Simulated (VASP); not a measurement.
Co (space group Fm-3m): the measured cell of entry 9012949 of the Crystallography Open Database is

```
CELL_PARAMETERS angstrom
      0.00000     1.77205     1.77205
      1.77205     0.00000     1.77205
      1.77205     1.77205     0.00000
ATOMIC_POSITIONS crystal
  Co 0.00000 0.00000 0.00000
```

Calculation: PBE GGA with D3 dispersion (Becke-Johnson damping), VASP's PBE PAW potentials (set 64) (plane waves; VASP). Settings: 400 eV cut-off, 20×20×20 Γ-centred mesh, tetrahedra with Blöchl corrections, potentials Co.

The calculation is for a static lattice at zero pressure; the measurement, at 291 K, holds thermal and zero-point expansion. The entry's conditions were not checked, so it may have been measured under pressure.

Question: How far does the relaxed conventional cell lie from the measured one?

Answer: 
```
             measured  computed  difference
-----------  --------  --------  ----------
a (Å)           3.544     3.476      -1.9 %
V (Å³/atom)     11.13     10.50      -5.6 %
```

The structure comes from a measured Co entry (Fm-3m) of the Crystallography Open Database, whose conditions weren't checked. It was relaxed first, which changed the volume by -6 %. Symmetry was kept, so distortions that lower it aren't found.
